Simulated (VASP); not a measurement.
# TlCuS3 (Pm-3m) in VASP: further runs

Runs on TlCuS3. Level: PBE. Tasks: single point.

Everything below comes from runs of VASP 6.6.1. Logs are shortened: lines on timing, memory, paths and dates and some standing lists are left out, and cuts for length are marked.

**1. The structure**

Symmetry: Pm-3m, No. 221, cubic system. Conventional cell: a = 4.725 Å, b = 4.725 Å, c = 4.725 Å, α = 90.00°, β = 90.00°, γ = 90.00°. Tl (site symmetry m-3m) has 12 S at 3.34 Å as nearest neighbours. Around Cu (site symmetry m-3m) lie 6 S at 2.36 Å. Around S (site symmetry 4/mmm) lie 2 Cu at 2.36 Å.

The cell was built by a generator and needn't be a form met in nature.

**2. Single point, PBE, collinear spin, typed start**

INCAR reads:

```
ALGO     = Normal         # electronic algorithm
EDIFF    = 1E-6           # SCF threshold, eV
ENCUT    = 520            # plane-wave cutoff, eV
GGA      = PE             # functional
ISIF     = 2              # what is computed and relaxed
ISMEAR   = 0              # smearing method
ISPIN    = 2              # spin polarisation
LASPH    = True           # aspherical terms in the spheres
LCHARG   = False          # write CHGCAR
LMAXMIX  = 4              # l up to which the mixer works
LORBIT   = 11             # projections on sites
LREAL    = False          # projectors in reciprocal space
LWAVE    = False          # write WAVECAR
MAGMOM   = 0 1 0 0 0      # initial moments
NBANDS   = 33             # bands
NELM     = 150            # most SCF steps
PREC     = Accurate       # precision mode
SIGMA    = 0.1            # smearing width, eV
```

KPOINTS reads:

```
k-points
0
Gamma
  4 4 4
```

POSCAR reads:

```
TlCuS3
1.0
    4.7246660900      0.0000000000      0.0000000000
    0.0000000000      4.7246660900      0.0000000000
    0.0000000000      0.0000000000      4.7246660900
Tl Cu S
1 1 3
Direct
    0.5000000000      0.5000000000      0.5000000000
    0.0000000000      0.0000000000      0.0000000000
    0.5000000000      0.0000000000      0.0000000000
    0.0000000000      0.5000000000      0.0000000000
    0.0000000000      0.0000000000      0.5000000000
```

Potentials or basis: VASP PAW PBE potentials, release 64 (Tl_d, Cu, S).

Launch:

```console
> cat potpaw_PBE.64/Tl_d/POTCAR potpaw_PBE.64/Cu/POTCAR potpaw_PBE.64/S/POTCAR > POTCAR
> mpirun -np 1 vasp_std > vasp.out
```

OUTCAR:

```text
EDIFF = 1E-6
   ENCUT = 520
   GGA = PE
   ISIF = 2
   ISMEAR = 0
   ISPIN = 2
   LASPH = True
   LORBIT = 11
   LREAL = False
   NELM = 150
   PREC = Accurate

 ion  position               nearest neighbor table
   1  0.500  0.500  0.500-   3 3.34   4 3.34   5 3.34   3 3.34   4 3.34   3 3.34   5 3.34   3 3.34
                             4 3.34   5 3.34   4 3.34   5 3.34
   2  0.000  0.000  0.000-   3 2.36   4 2.36   5 2.36   5 2.36   4 2.36   3 2.36
   3  0.500  0.000  0.000-   2 2.36   2 2.36   1 3.34   1 3.34   1 3.34   1 3.34
   4  0.000  0.500  0.000-   2 2.36   2 2.36   1 3.34   1 3.34   1 3.34   1 3.34
   5  0.000  0.000  0.500-   2 2.36   2 2.36   1 3.34   1 3.34   1 3.34   1 3.34

  LATTYP: Found a simple cubic cell.
 ALAT       =     4.7246660900

  Lattice vectors:

 A1 = (   4.7246660900,   0.0000000000,   0.0000000000)
 A2 = (   0.0000000000,   4.7246660900,   0.0000000000)
 A3 = (   0.0000000000,   0.0000000000,   4.7246660900)

Analysis of symmetry for initial positions (statically):
=====================================================================
 Subroutine PRICEL returns:
 Original cell was already a primitive cell.

 Routine SETGRP: Setting up the symmetry group for a
 simple cubic supercell.

 Subroutine GETGRP returns: Found 48 space group operations
 (whereof 48 operations were pure point group operations)
 out of a pool of 48 trial point group operations.

The static configuration has the point symmetry O_h .

Analysis of symmetry for dynamics (positions and initial velocities):
=====================================================================
 Subroutine PRICEL returns:
 Original cell was already a primitive cell.

 Routine SETGRP: Setting up the symmetry group for a
 simple cubic supercell.

 Subroutine GETGRP returns: Found 48 space group operations
 (whereof 48 operations were pure point group operations)
 out of a pool of 48 trial point group operations.

The dynamic configuration has the point symmetry O_h .

Analysis of structural, dynamic, and magnetic symmetry:
=====================================================================
 Subroutine PRICEL returns:
 Original cell was already a primitive cell.

 Routine SETGRP: Setting up the symmetry group for a
 simple cubic supercell.

 Subroutine GETGRP returns: Found 48 space group operations
 (whereof 48 operations were pure point group operations)
 out of a pool of 48 trial point group operations.

The overall configuration has the point symmetry O_h .

 Subroutine INISYM returns: Found 48 space group operations
 (whereof 48 operations are pure point group operations),
 and found     1 'primitive' translations

----------------------------------------------------------------------------------------

                                     Primitive cell

  volume of cell :     105.4662

  direct lattice vectors                    reciprocal lattice vectors
     4.724666090  0.000000000  0.000000000     0.211655169  0.000000000  0.000000000
     0.000000000  4.724666090  0.000000000     0.000000000  0.211655169  0.000000000
     0.000000000  0.000000000  4.724666090     0.000000000  0.000000000  0.211655169

  length of vectors
     4.724666090  4.724666090  4.724666090     0.211655169  0.211655169  0.211655169

  position of ions in fractional coordinates (direct lattice)
     0.500000000  0.500000000  0.500000000
     0.000000000  0.000000000  0.000000000
     0.500000000  0.000000000  0.000000000
     0.000000000  0.500000000  0.000000000
     0.000000000  0.000000000  0.500000000

  ion indices of the primitive-cell ions
   primitive index   ion index
                 1           1
                 2           2
                 3           3
                 4           4
                 5           5

----------------------------------------------------------------------------------------

 KPOINTS: k-points

Automatic generation of k-mesh.
 Grid dimensions read from file:
 generate k-points for:    4    4    4

 Generating k-lattice:

  Cartesian coordinates                     Fractional coordinates (reciprocal lattice)
     0.052913792  0.000000000  0.000000000     0.250000000  0.000000000  0.000000000
     0.000000000  0.052913792  0.000000000     0.000000000  0.250000000  0.000000000
     0.000000000  0.000000000  0.052913792     0.000000000  0.000000000  0.250000000

  Length of vectors
     0.052913792  0.052913792  0.052913792

  Shift w.r.t. Gamma in fractional coordinates (k-lattice)
     0.000000000  0.000000000  0.000000000

 Subroutine IBZKPT returns following result:
 ===========================================

 Found     10 irreducible k-points:

 Following reciprocal coordinates:
            Coordinates               Weight
  0.000000  0.000000  0.000000      1.000000
  0.250000  0.000000  0.000000      6.000000
  0.500000  0.000000  0.000000      3.000000
  0.250000  0.250000  0.000000     12.000000
  0.500000  0.250000  0.000000     12.000000
  0.500000  0.500000  0.000000      3.000000
  0.250000  0.250000  0.250000      8.000000
  0.500000  0.250000  0.250000     12.000000
  0.500000  0.500000  0.250000      6.000000
  0.500000  0.500000  0.500000      1.000000
   k-points           NKPTS =     10   k-points in BZ     NKDIM =     10   number of bands    NBANDS=     33
   number of dos      NEDOS =    301   number of ions     NIONS =      5
   total plane-waves  NPLWV =  46656
   dimension x,y,z NGX =    36 NGY =   36 NGZ =   36
   dimension x,y,z NGXF=    72 NGYF=   72 NGZF=   72
   ions per type =               1   1   3
   NGX,Y,Z   is equivalent  to a cutoff of  12.67, 12.67, 12.67 a.u.
   NGXF,Y,Z  is equivalent  to a cutoff of  25.33, 25.33, 25.33 a.u.
 SYSTEM =  unknown system
   PREC   = accura    normal or accurate (medium, high low for compatibility)
   ISTART =      0    job   : 0-new  1-cont  2-samecut
   ICHARG =      2    charge: 1-file 2-atom 10-const
   ISPIN  =      2    spin polarized calculation?
   LNONCOLLINEAR =      F non collinear calculations
   LSORBIT =      F    spin-orbit coupling
   LASPH  =      T    aspherical Exc in radial PAW
   ENCUT  =  520.0 eV  38.22 Ry    6.18 a.u.   8.78  8.78  8.78*2*pi/ulx,y,z
   NELM   =    150;   NELMIN=  2; NELMDL= -5     # of ELM steps
   EDIFF  = 0.1E-05   stopping-criterion for ELM
   LREAL  =      F    real-space projection
   EDIFFG = 0.1E-04   stopping-criterion for IOM
   NSW    =      0    number of steps for IOM
   IBRION =     -1    ionic relax: 0-MD 1-quasi-New 2-CG
   NFREE  =      0    steps in history (QN), initial steepest desc. (CG)
   ISIF   =      2    stress and relaxation
   ISYM   =      2    0-nonsym 1-usesym 2-fastsym
   POTIM  = 0.5000    time-step for ionic-motion
   TEBEG  =    0.0;   TEEND  =   0.0 temperature during run
   PSTRESS=    0.0 pullay stress
   NELECT =      42.0000    total number of electrons
   NUPDOWN=      -1.0000    fix difference up-down
   EMIN   =  10.00;   EMAX   =-10.00  energy-range for DOS
   EFERMI =   0.00;   METHOD = LEGACY
   ISMEAR =     0;   SIGMA  =   0.10  broadening in eV -4-tet -1-fermi 0-gaus
   EFERMI_NEDOS =   21; number of points for ismear=-14 and -15
   IALGO  =     38    algorithm
   IMIX   =      4    mixing-type and parameters
     AMIX     =   0.40;   BMIX     =  1.00
     AMIX_MAG =   1.60;   BMIX_MAG =  1.00
  volume/ion in A,a.u.               =      21.09       142.34
  Fermi-wavevector in a.u.,A,eV,Ry     =   1.204445  2.276070 19.737790  1.450687
  Thomas-Fermi vector in A             =   2.340169
   LORBIT       =     11    0 simple, 1 ext, 2 COOP (PROOUT), +10 PAW based schemes
   GGA     = PE    functional components
   LHFCALC =     F    Hartree Fock is set to
   AEXX    =    0.0000 exact exchange contribution
   IVDW    =     0    specifies the selected vdW correction
   LEPSILON=     F    determine dielectric tensor
   LRPA    =     F    only Hartree local field effects (RPA)
 spin polarized calculation
 Gauss-broadening in eV      SIGMA  =   0.10
  energy-cutoff  :      520.00
  volume of cell :      105.47
 maximum number of plane-waves:      2897
 NGX is ok and might be reduce to    36
   NGX = 17   NGY = 17   NGZ = 17

 number of electron      42.0000030 magnetization      -0.0142741

 number of electron      42.0000035 magnetization       1.0634771

 Free energy of the ion-electron system (eV)
  ---------------------------------------------------
  ext. energy  EPLUGINS =         0.00000000
  ---------------------------------------------------
  free energy    TOTEN  =       -16.64103735 eV

  energy without entropy =      -16.61631260  energy(sigma->0) =      -16.62867497

 E-fermi :   4.1983     XC(G=0): -10.0071

 val. band max:        4.1762223602   @ k =   0.5000   0.5000   0.2500
 cond. band min:       4.2284518267   @ k =   0.5000   0.2500   0.2500
 fundamental gap:      0.0522294665
 Fermi energy:         4.1983113431

 spin component 1

 k-point     1 :       0.0000    0.0000    0.0000
  band No.  band energies     occupation
      1      -9.2666      1.00000
      2      -7.2447      1.00000
      3      -7.2447      1.00000
      4      -5.5671      1.00000
      5      -5.5671      1.00000
      6      -5.5671      1.00000
[... 25 lines left out ...]
     32      11.7265      0.00000
     33      15.6260      0.00000

 k-point     2 :       0.2500    0.0000    0.0000
  band No.  band energies     occupation
      1      -9.0319      1.00000
      2      -7.4876      1.00000
      3      -7.1987      1.00000
      4      -5.5842      1.00000
      5      -5.5842      1.00000
      6      -5.5661      1.00000
[... 25 lines left out ...]
     32      13.1950      0.00000
     33      15.1544      0.00000
[... 250 lines left out ...]
     32      14.3004      0.00000
     33      15.1051      0.00000

 k-point    10 :       0.5000    0.5000    0.5000
  band No.  band energies     occupation
      1      -7.7633      1.00000
      2      -7.7633      1.00000
      3      -7.7633      1.00000
      4      -5.5382      1.00000
      5      -5.5382      1.00000
      6      -5.4455      1.00000
[... 25 lines left out ...]
     32      14.4941      0.00000
     33      14.5467      0.00000
 Fermi energy:         4.1983113431

 spin component 2

 k-point     1 :       0.0000    0.0000    0.0000
  band No.  band energies     occupation
      1      -9.0056      1.00000
      2      -6.9443      1.00000
      3      -6.9443      1.00000
      4      -5.5435      1.00000
      5      -5.5435      1.00000
      6      -5.5435      1.00000
[... 25 lines left out ...]
     32      11.8560      0.00000
     33      15.7007      0.00000

 k-point     2 :       0.2500    0.0000    0.0000
  band No.  band energies     occupation
      1      -8.7663      1.00000
      2      -7.1860      1.00000
      3      -6.8918      1.00000
      4      -5.5597      1.00000
      5      -5.5597      1.00000
      6      -5.5425      1.00000
[... 25 lines left out ...]
     32      13.3197      0.00000
     33      15.3491      0.00000
[... 250 lines left out ...]
     32      14.5077      0.00000
     33      15.3433      0.00000

 k-point    10 :       0.5000    0.5000    0.5000
  band No.  band energies     occupation
      1      -7.4678      1.00000
      2      -7.4678      1.00000
      3      -7.4678      1.00000
      4      -5.5146      1.00000
      5      -5.5146      1.00000
      6      -5.4075      1.00000
[... 25 lines left out ...]
     32      14.6369      0.00000
     33      14.7255      0.00000

------------------------ aborting loop because EDIFF is reached ----------------------------------------

  FORCE on cell =-STRESS in cart. coord.  units (eV):
  Direction    XX          YY          ZZ          XY          YZ          ZX
  --------------------------------------------------------------------------------------
  -------------------------------------------------------------------------------------
  Total       -0.5309716     -0.5309716     -0.5309716      0.0000000      0.0000000     -0.0000000
  in kB       -8.0661916     -8.0661916     -8.0661916      0.0000000      0.0000000     -0.0000000
  external PRESSURE =      -8.0661916 kB  Pullay stress =       0.0000000 kB

 VOLUME and BASIS-vectors are now :
 -----------------------------------------------------------------------------
  energy-cutoff  :      520.00
  volume of cell :      105.47
      direct lattice vectors                 reciprocal lattice vectors
     4.724666090  0.000000000  0.000000000     0.211655169  0.000000000  0.000000000
     0.000000000  4.724666090  0.000000000     0.000000000  0.211655169  0.000000000
     0.000000000  0.000000000  4.724666090     0.000000000  0.000000000  0.211655169

 POSITION                                       TOTAL-FORCE (eV/Angst)
 -----------------------------------------------------------------------------------
      2.36233      2.36233      2.36233         0.000000      0.000000      0.000000
      0.00000      0.00000      0.00000         0.000000      0.000000      0.000000
      2.36233      0.00000      0.00000         0.000000      0.000000      0.000000
      0.00000      2.36233      0.00000         0.000000      0.000000      0.000000
      0.00000      0.00000      2.36233         0.000000      0.000000      0.000000
 -----------------------------------------------------------------------------------
    total drift:                                0.000000      0.000000      0.000000

  FREE ENERGIE OF THE ION-ELECTRON SYSTEM (eV)
  ---------------------------------------------------
  free  energy   TOTEN  =       -16.6410373534 eV

  energy  without entropy=      -16.6163125957  energy(sigma->0) =      -16.62867497

 total charge

# of ion       s       p       d       tot
------------------------------------------
    1        1.249   0.171   9.675  11.096
    2        0.406   0.395   9.102   9.903
    3        1.381   2.210   0.000   3.591
    4        1.381   2.210   0.000   3.591
    5        1.381   2.210   0.000   3.591
--------------------------------------------------
tot          5.798   7.198  18.777  31.773

 magnetization (x)

# of ion       s       p       d       tot
------------------------------------------
    1        0.054  -0.006   0.004   0.053
    2       -0.001  -0.004   0.002  -0.003
    3        0.007   0.210   0.000   0.218
    4        0.007   0.210   0.000   0.218
    5        0.007   0.210   0.000   0.218
--------------------------------------------------
tot          0.075   0.621   0.006   0.703
```

Wall time 2.4 min (1 thread of AMD EPYC 7R13 (Zen 3), shared host); peak memory 0.24 GiB.

Results:

```
Free energy                                           : -16.6410 eV
Pressure                                              : -0.8 GPa
Band gap on the k mesh                                : none (metal or under the smearing width)
Net moment                                            : 1.06 μB per cell
Site moments                                          : Tl +0.05; Cu -0.00; S +0.22 μB
Valence electrons inside the program's atomic spheres : Tl 11.10; Cu 9.90; S 3.59
```

Caveat: a cell with one magnetic atom can't hold antiferromagnetic order, which such compounds often take. Spin-orbit coupling is left out, which matters for the levels of Tl.

**3. Single point, PBE**

This run uses another cell than the first one, of 20.73 Å³/atom, 0.983 times its volume.

INCAR reads:

```
PREC = Accurate
ENCUT = 520
EDIFF = 1E-6
ISMEAR = 0
SIGMA = 0.1
LREAL = False
LASPH = True
NELM = 100
ALGO = Fast
ISIF = 2
LWAVE = False
LCHARG = False
GGA = PE
NBANDS = 29
```

KPOINTS reads:

```
Automatic mesh
0
Gamma
  8 8 8
```

POSCAR, as its differences from that of step 2:

```diff
@@ -2,5 +2,5 @@
 1.0
-    4.7246660900      0.0000000000      0.0000000000
-    0.0000000000      4.7246660900      0.0000000000
-    0.0000000000      0.0000000000      4.7246660900
+    4.6970315041      0.0000000000      0.0000000000
+    0.0000000000      4.6970315041      0.0000000000
+    0.0000000000      0.0000000000      4.6970315041
 Tl Cu S
```

Potentials or basis: VASP PAW PBE potentials, release 64 (Tl_d, Cu, S).

Launch:

```console
> cat potpaw_PBE.64/Tl_d/POTCAR potpaw_PBE.64/Cu/POTCAR potpaw_PBE.64/S/POTCAR > POTCAR
> mpirun -np 1 vasp_std > vasp.out
```

Wall time 3.4 min (1 thread of AMD EPYC 7R13 (Zen 3), shared host); peak memory 0.23 GiB.

Results (log left out):

- Free energy: -16.5822 eV
- Pressure: 0.0 GPa
- Band gap on the k mesh: none (metal or under the smearing width)

Levels at points of the mesh, in eV from the Fermi level:
| k point | band 18 | band 19 | band 20 | band 21 | band 22 | band 23 | band 24 | band 25 |
| --- | --- | --- | --- | --- | --- | --- | --- | --- |
| (0.00, 0.00, 0.00) | -0.67 | -0.67 | -0.67 | -0.22 | -0.22 | -0.22 | 3.09 | 6.91 |
| (0.50, 0.00, 0.00) | -1.04 | -1.03 | -1.03 | -0.16 | -0.16 | 0.28 | 3.30 | 5.47 |
| (0.50, 0.50, 0.00) | -1.93 | -0.67 | -0.67 | -0.16 | 0.75 | 1.84 | 3.82 | 5.47 |
| (0.50, 0.50, 0.50) | -1.99 | 0.73 | 0.73 | 0.73 | 1.87 | 1.87 | 6.63 | 6.63 |

Caveat: the run has no spin polarisation.
